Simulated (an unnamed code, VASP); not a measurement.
## Cross-check of AlPH2 (AlP(100) slab, H on both faces) between VASP and the unnamed code

One calculation is typed for both programs; each brings its own data sets. How far apart do they land? The cell is taken from a series of runs on this material, whose earlier steps may have relaxed, scaled, displaced or heated it; both programs get it as it stands.

Main program and level: unnamed code; plane waves, with VASP 6.6.1 beside it; PBE.

## 1. Starting point

The cell holds 72 atoms: 18 Al, 18 P and 36 H. Cell: a = 11.589 Å, b = 11.589 Å, c = 15.829 Å, α = 90.0°, β = 90.0°, γ = 90.0°. It derives from AlP (zinc-blende). As first built, before any earlier steps moved the atoms or strained the cell (in the runner's words): zinc-blende AlP (a = 5.463 A), (100) slab of 4 atomic planes, 3 x 3 surface cells, H on the broken bonds of both faces; displaced by a Gaussian of 0.02 A. Vacuum lies along c.

## 2. VASP: single point, PBE

A single point takes one fixed geometry, so differences don't come from the geometry; what else differs is listed under the comparison.

Lines of VASP's logs that name or quote its potential files are left out.

File INCAR:

```
SYSTEM = AlPH2
PREC = Accurate
ENCUT = 400
EDIFF = 1E-06
NELM = 120
ISMEAR = 0
SIGMA = 0.05
LREAL = Auto
ALGO = Normal
GGA = PE
NBANDS = 144
LORBIT = 11
LWAVE = .FALSE.
LCHARG = .FALSE.
ISIF = 2
LASPH = .TRUE.
GGA_COMPAT = .FALSE.
NCORE = 2
```

File POSCAR:

```
AlPH2
1.0
   11.5887700000      0.0000000000      0.0000000000
    0.0000000000     11.5887700000      0.0000000000
    0.0000000000      0.0000000000     15.8293000000
Al P H
18 18 36
Direct
    0.2654200000      0.1678100000      0.4524400000
    0.1008300000      0.3366900000      0.6266200000
    0.2667500000      0.5018000000      0.4522400000
    0.1000800000      0.6667100000      0.6274300000
    0.2659200000      0.8332800000      0.4523400000
    0.1017500000      0.0006300000      0.6288600000
    0.6003500000      0.1685700000      0.4536500000
    0.4348800000      0.3334800000      0.6242200000
    0.6008100000      0.4989200000      0.4536200000
    0.4350600000      0.6655400000      0.6276000000
    0.6001200000      0.8337000000      0.4540300000
    0.4343700000      0.0002200000      0.6286000000
    0.9340200000      0.1684200000      0.4526700000
    0.7669700000      0.3353700000      0.6260000000
    0.9317500000      0.5000500000      0.4532800000
    0.7666500000      0.6640500000      0.6260000000
    0.9317200000      0.8358500000      0.4534500000
    0.7674400000      0.0021500000      0.6265300000
    0.2679600000      0.3343300000      0.3706000000
    0.1031800000      0.1680500000      0.5403600000
    0.2635800000      0.6684700000      0.3679800000
    0.0983700000      0.5005900000      0.5395900000
    0.2685100000      0.0034000000      0.3677600000
    0.1045300000      0.8376500000      0.5406200000
    0.5971200000      0.3336400000      0.3663500000
    0.4349500000      0.1692900000      0.5414500000
    0.5999700000      0.6651200000      0.3654100000
    0.4352400000      0.5024600000      0.5400400000
    0.6003400000      0.0012500000      0.3692400000
    0.4304400000      0.8361000000      0.5386000000
    0.9362000000      0.3325600000      0.3680300000
    0.7668900000      0.1635700000      0.5411700000
    0.9300400000      0.6691500000      0.3675200000
    0.7655800000      0.4999500000      0.5393100000
    0.9275100000      0.9953400000      0.3683400000
    0.7650200000      0.8334200000      0.5392800000
    0.3664900000      0.3324400000      0.3177200000
    0.1674300000      0.3330000000      0.3164500000
    0.9890700000      0.3324100000      0.6859700000
    0.2140600000      0.3355100000      0.6829300000
    0.1676800000      0.6681000000      0.3154200000
    0.3644800000      0.6626600000      0.3168100000
    0.9893300000      0.6668200000      0.6835900000
    0.2114600000      0.6625900000      0.6826200000
    0.1659600000      0.9984200000      0.3168400000
    0.3660300000      0.0015300000      0.3170800000
    0.2149000000      0.9982100000      0.6847700000
    0.9868400000      0.0019500000      0.6847600000
    0.5021100000      0.3336600000      0.3172000000
    0.7021100000      0.3338700000      0.3170000000
    0.3211500000      0.3304300000      0.6839400000
    0.5467200000      0.3332100000      0.6841500000
    0.6982400000      0.6676300000      0.3169300000
    0.4996200000      0.6677400000      0.3186600000
    0.5436600000      0.6660400000      0.6822500000
    0.3201500000      0.6651400000      0.6841600000
    0.5014200000      0.0024700000      0.3150200000
    0.6992300000      0.9987800000      0.3155700000
    0.5450000000      0.9994600000      0.6836300000
    0.3201600000      0.9988200000      0.6851500000
    0.8312100000      0.3373700000      0.3170900000
    0.0339100000      0.3347900000      0.3177100000
    0.6565700000      0.3325300000      0.6830500000
    0.8801400000      0.3314900000      0.6816500000
    0.8338700000      0.6668800000      0.3183800000
    0.0314600000      0.6675800000      0.3136400000
    0.6581300000      0.6651000000      0.6840300000
    0.8771400000      0.6645700000      0.6840000000
    0.0334500000      0.0002000000      0.3134000000
    0.8333900000      0.0002900000      0.3151600000
    0.8798600000      0.9987400000      0.6844700000
    0.6560600000      0.0005700000      0.6844700000
```

File KPOINTS:

```
Automatic mesh
0
Gamma
1 1 1
0 0 0
```

Potentials, in the order of the species: Al, P and H (PBE family, release 64).

Started as:

```
$ mpirun -np 8 vasp_gam
```

Numbers of over 12 decimals in the logs are rounded to 6 here.

What it wrote:

```text
[banner, memory and clock lines left out]
running    8 mpi-ranks, on    1 nodes
[...]
LDA part: xc-table for (Slater+PW92), standard interpolation
 POSCAR, INCAR and KPOINTS ok, starting setup
[...]
entering main loop
       N       E                     dE             d eps       ncg     rms          rms(c)
DAV:   1     0.107017663887E+04    0.10702E+04   -0.57136E+04   288   0.803E+02
DAV:   2    -0.129519016695E+03   -0.11997E+04   -0.11283E+04   464   0.170E+02
DAV:   3    -0.294839025253E+03   -0.16532E+03   -0.16338E+03   344   0.693E+01
DAV:   4    -0.302261865019E+03   -0.74228E+01   -0.74054E+01   368   0.166E+01
[...]
DAV:  51    -0.280296009292E+03    0.58811E-06   -0.22981E-05   288   0.324E-03    0.210E-02
DAV:  52    -0.280296010870E+03   -0.15782E-05   -0.18672E-05   296   0.364E-03    0.129E-02
DAV:  53    -0.280296011856E+03   -0.98628E-06   -0.73844E-06   296   0.240E-03
   1 F= -.28029601E+03 E0= -.28026353E+03  d E =-.649680E-01
```

Hardware: 8 MPI ranks of Intel Xeon 6975P-C (Granite Rapids), shared host.

Parts of OUTCAR (step 2):

```text
 POSITION                                       TOTAL-FORCE (eV/Angst)
 -----------------------------------------------------------------------------------
      3.07589      1.94471      7.16181         0.405798     -0.074756      1.025591
      1.16850      3.90182      9.91896        -0.207714     -0.193720      0.131014
      3.09130      5.81524      7.15864        -0.047363      0.087119      1.039115
      1.15980      7.72635      9.93178        -0.045201      0.189088     -0.303995
      3.08169      9.65669      7.16023         0.156674      0.461548      0.587880
      1.17916      0.00730      9.95441        -0.165496      0.210116      0.004681
      6.95732      1.95352      7.18096         0.016719      0.021427      0.723892
      5.03972      3.86462      9.88097        -0.063335      0.278972      0.613299
      6.96265      5.78187      7.18049        -0.173653      0.065140      0.387891
      5.04181      7.71279      9.93447        -0.780324      0.470034     -0.166518
      6.95465      9.66156      7.18698        -0.287961     -0.217629      0.444420
      5.03381      0.00255      9.95030        -0.404536      0.059696     -0.288037
     10.82414      1.95178      7.16545         0.010763     -0.480946      0.829134
      8.88824      3.88653      9.90914         0.137811     -0.351209     -0.145441
[...]
-----------------------------------------------------------------------------------
    total drift:                                0.003136      0.002573      0.005826

  FREE ENERGIE OF THE ION-ELECTRON SYSTEM (eV)
  ---------------------------------------------------
  free  energy   TOTEN  =      -280.2960118562 eV

  energy  without entropy=     -280.2310438713  energy(sigma->0) =     -280.26352786

[... 1 further part left out ...]
```

(Part 1 of 2 ends here.)

[Lines on the potential files, build, host, timing and source positions are cut from VASP's logs without a mark.]

[Logs are printed without paths, hosts, clocks, repeated set-up lines and the standing remarks that a program may print on its own settings, such as how far it seeks lower states.]

[Hosts, paths, dates, database ids (printed as entryN), source tags and the programs' standing remarks are cut or masked in the printed files.]

[VASP runs that did not converge can be left out without a line of their own.]
